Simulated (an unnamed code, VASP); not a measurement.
# GaAs (GaAs(110)) in two plane-wave programs, part 3 of 3

Wanted: the spread between two codes on one cell, functional and k mesh.  The structure shown is the end of the VASP relaxation below.

VASP 6.6.1 and the unnamed code.

So far: The structure; VASP: relaxation, PBE; the unnamed code: single point, PBE; Side by side; Further runs; VASP: band structure, PBE.

## (6) VASP: band structure, PBE (continued)

Level of this step: PBE; plane waves and PAW (Ga, As) (VASP).

Numbers of over 12 decimals in the logs are rounded to 6 here.

OUTCAR, selected parts (step 6):

```text
  Total       -5.8557529     -3.4915999     -0.5012846      0.0000000      0.0000000      0.0000000
  in kB      -12.1647680     -7.2534656     -1.0413709      0.0000000      0.0000000      0.0000000
  external PRESSURE =      -6.8198682 kB  Pullay stress =       0.0000000 kB

 POSITION                                       TOTAL-FORCE (eV/Angst)
 -----------------------------------------------------------------------------------
      0.00000      0.34806      8.46475        -0.000000      0.012364     -0.006811
      2.05709      2.82110      9.92687        -0.000000     -0.004365      0.007607
      0.00000      5.76861     12.06867         0.000000      0.005278      0.007184
      2.05709      2.85937     14.06740        -0.000000     -0.011759     -0.008779
      0.00000      5.78036     16.10929        -0.000000     -0.014280      0.000000
      2.05709      2.85937     18.15117        -0.000000     -0.011759      0.008779
      0.00000      5.76861     20.14990         0.000000      0.005278     -0.007184
      2.05709      2.82110     22.29171        -0.000000     -0.004365     -0.007607
      0.00000      0.34806     23.75382        -0.000000      0.012364      0.006811
      0.00000      4.26884     10.03698        -0.000000      0.006459      0.004163
      2.05709      1.54184      7.76111        -0.000000     -0.001098      0.015660
      0.00000      4.30318     14.08941         0.000000      0.011442     -0.003027
      2.05709      1.40612     12.02304         0.000000     -0.002695      0.010140
      0.00000      4.30318     18.12916         0.000000      0.011442      0.003027
[...]
-----------------------------------------------------------------------------------
    total drift:                                0.000000      0.079673      0.000003

  FREE ENERGIE OF THE ION-ELECTRON SYSTEM (eV)
  ---------------------------------------------------
  free  energy   TOTEN  =       -72.8091267764 eV

  energy  without entropy=      -72.8091267764  energy(sigma->0) =      -72.80912678

[... 2 parts as in an earlier step ...]

[... 1 further part left out ...]
[key lines of the parts left out:]
E-fermi :  -0.8192
```

## (7) the unnamed code: band structure, PBE

The same cell, functional, mesh and smearing now go to the unnamed code, which takes its cutoff from its data sets.

The input, input.yaml:

```yaml
crystal:
  lattice:
    - [4.1141877129, 0.0, 0.0]
    - [0.0, 5.8183400617, 0.0]
    - [0.0, 0.0, 32.2185720984]
  atoms:
    - { symbol: Ga, position: [0.0, 0.0598206997, 0.2627288523] }
    - { symbol: Ga, position: [0.5, 0.484863447, 0.3081100286] }
    - { symbol: Ga, position: [0.0, 0.9914529686, 0.3745873848] }
    - { symbol: Ga, position: [0.5, 0.49144081, 0.4366240809] }
    - { symbol: Ga, position: [0.0, 0.993471716, 0.5] }
    - { symbol: Ga, position: [0.5, 0.49144081, 0.5633759191] }
    - { symbol: Ga, position: [0.0, 0.9914529686, 0.6254126152] }
    - { symbol: Ga, position: [0.5, 0.484863447, 0.6918899714] }
    - { symbol: Ga, position: [0.0, 0.0598206997, 0.7372711477] }
    - { symbol: As, position: [0.0, 0.7336872739, 0.311527744] }
    - { symbol: As, position: [0.5, 0.2649965493, 0.2408891962] }
    - { symbol: As, position: [0.0, 0.7395882198, 0.4373072364] }
    - { symbol: As, position: [0.5, 0.2416705215, 0.3731711185] }
    - { symbol: As, position: [0.0, 0.7395882198, 0.5626927636] }
    - { symbol: As, position: [0.5, 0.2414873046, 0.5] }
    - { symbol: As, position: [0.0, 0.7336872739, 0.688472256] }
    - { symbol: As, position: [0.5, 0.2416705215, 0.6268288815] }
    - { symbol: As, position: [0.5, 0.2649965493, 0.7591108038] }
hamiltonian:
  xc: pbe
  pseudopotentials: { kind: paw }
kpoints:
  mp_grid: { grid: [6, 4, 1] }
  band_path:
    path:
      - [0.0, 0.0, 0.0]
      - [0.07692, 0.0, 0.0]
      - [0.15385, 0.0, 0.0]
      - [0.26923, 0.0, 0.0]
      - [0.34615, 0.0, 0.0]
      - [0.42308, 0.0, 0.0]
      - [0.5, 0.0, 0.0]
      - [0.5, 0.07692, 0.0]
      - [0.5, 0.19231, 0.0]
      - [0.5, 0.26923, 0.0]
      - [0.5, 0.34615, 0.0]
      - [0.5, 0.46154, 0.0]
      - [0.5, 0.5, 0.0]
      - [0.42308, 0.5, 0.0]
      - [0.30769, 0.5, 0.0]
      - [0.23077, 0.5, 0.0]
      - [0.11538, 0.5, 0.0]
      - [0.03846, 0.5, 0.0]
      - [0.0, 0.5, 0.0]
      - [0.0, 0.38462, 0.0]
      - [0.0, 0.30769, 0.0]
      - [0.0, 0.23077, 0.0]
      - [0.0, 0.11538, 0.0]
      - [0.0, 0.03846, 0.0]
      - [0.03846, 0.03846, 0.0]
      - [0.11538, 0.11538, 0.0]
      - [0.19231, 0.19231, 0.0]
      - [0.30769, 0.30769, 0.0]
      - [0.38462, 0.38462, 0.0]
      - [0.5, 0.5, 0.0]
    npoints: 1
scf:
  occupations: { method: gaussian, width: 0.03 }
  n_extra_bands: 15
efield:
  axis: 3
  dipole_correction: true
  ramp_width: 0.04
output:
  forces: true
  eigenvalues: true
  write_density: true
  write_potential: true
  elf: true
  volumetric_format: npy
```

Started as:

```bash
> dft run input.yaml --threads 8 --pin off --max-ram 18432MiB --backend cpu --events-out ev --progress --plain --runs-dir out
```

Output:

```text
[...]
Crystal: 18 atoms, lattice volume = 771.240 Å³
Basis set: ecut = 420 eV, 15041 PW (Γ), exchange–correlation on 60×80×432 points (8 copies of the dense FFT grid, shifted against one another)
Bands: 141, of which v1, the nominal top of the filled ones, is band 126 counted from 1 (125 counted from 0)
Symmetry: 2 space group operations
[...]
k-point 0: bands = [... 122 lower, 1.7022, 1.7420, 1.8377, 1.9332, 2.5173, 3.3073, 3.4891, 3.5711, ... 11 higher]
  k-point 1: bands = [... 122 lower, 1.3884, 1.3975, 1.4926, 1.5438, 3.1903, 3.2133, 3.3767, 3.4982, ... 11 higher]
  k-point 2: bands = [... 122 lower, 0.9470, 0.9854, 1.1155, 1.1511, 2.8206, 2.9514, 3.1054, 3.4194, ... 11 higher]
  k-point 11: bands = [... 122 lower, 0.7339, 0.8686, 1.1507, 1.2689, 2.8426, 3.4255, 3.4465, 4.3973, ... 11 higher]
[key lines of the parts left out:]
SCF converged after 10 iterations
Free energy (F): -77756.961410 eV
Fermi energy:    2.225275 eV
Dipole field:    D = -0.000121 V/Å  (p = -0.000518 e·Å, saw-weighted, corrected)
Work function:   Φ+ = 4.6562 eV   Φ− = 4.6522 eV
```

It took 1.9 min on 8 threads of Arm Neoverse N1, shared host; peak memory 5.9 GiB.

## (8) Comparison

The two programs side by side:

| quantity | unnamed code | VASP | difference |
| --- | --- | --- | --- |
| gap over the path points (eV) | 0.584 | 0.616 | -0.032 |

Levels at points of the path, from each program's valence-band top (eV; 4 filled, then empty):

| k (reciprocal lattice) | unnamed code | VASP |
| --- | --- | --- |
| 0.000 0.000 0.000 | -0.23 -0.19 -0.10 0.00 0.58 1.37 1.56 | -0.23 -0.19 -0.09 0.00 0.62 1.40 1.56 |
| 0.077 0.000 0.000 | -0.51 -0.43 -0.22 -0.21 1.10 1.71 1.90 | -0.51 -0.43 -0.22 -0.20 1.13 1.73 1.91 |
| 0.154 0.000 0.000 | -0.81 -0.74 -0.50 -0.27 1.63 2.05 2.08 | -0.81 -0.74 -0.49 -0.26 1.66 2.07 2.10 |
| 0.269 0.000 0.000 | -1.31 -1.08 -0.83 -0.43 1.62 1.80 2.13 | -1.30 -1.07 -0.81 -0.43 1.64 1.82 2.14 |
| 0.346 0.000 0.000 | -1.49 -1.21 -0.93 -0.58 1.33 1.47 1.84 | -1.48 -1.20 -0.91 -0.57 1.34 1.48 1.85 |
| 0.423 0.000 0.000 | -1.57 -1.23 -0.99 -0.74 1.13 1.15 1.79 | -1.56 -1.22 -0.97 -0.72 1.14 1.16 1.81 |
| 0.500 0.000 0.000 | -1.54 -1.21 -1.01 -0.82 1.02 1.06 1.72 | -1.52 -1.20 -0.98 -0.80 1.03 1.07 1.73 |
| 0.500 0.077 0.000 | -1.50 -1.21 -0.99 -0.81 1.08 1.08 1.82 | -1.49 -1.21 -0.97 -0.79 1.08 1.09 1.83 |
| 0.500 0.192 0.000 | -1.35 -1.22 -0.94 -0.78 1.21 1.30 2.02 | -1.34 -1.21 -0.92 -0.76 1.22 1.31 2.03 |
| 0.500 0.269 0.000 | -1.24 -1.24 -0.89 -0.75 1.31 1.44 2.11 | -1.24 -1.23 -0.87 -0.73 1.33 1.45 2.13 |

At this near-relaxed geometry the largest component of a force difference is 77 meV/Å. Among the levels compared (up to four filled and three empty ones at each point), filled levels agree within 25 meV and empty ones within 32 meV.

## (9) Summary of results

| Quantity | Value |
| --- | --- |
| r.m.s. force difference (single point, PBE) | 16 meV/Å |
| r.m.s. force difference (band structure, PBE) | 16 meV/Å |

The r.m.s. force difference is 16 meV/Å (band structure, PBE), beyond the 12 meV/Å picked in this series as the mark of a large difference. For single point, PBE: no further run halves the r.m.s. force difference; only the unnamed code's side was varied. No further run finished for the band structure, PBE pair; the unlike valence counts (252 against 72 electrons) are a candidate cause, untested here. 3 further runs on this material are not shown. How closely two codes agree says nothing of how well the functional describes the real material.

[Lines on the potential files, build, host, timing and source positions are cut from VASP's logs without a mark.]

[Logs are printed without paths, hosts, clocks, repeated set-up lines and the standing remarks that a program may print on its own settings, such as how far it seeks lower states.]

[Hosts, paths, dates, database ids (printed as entryN), source tags and the programs' standing remarks are cut or masked in the printed files.]
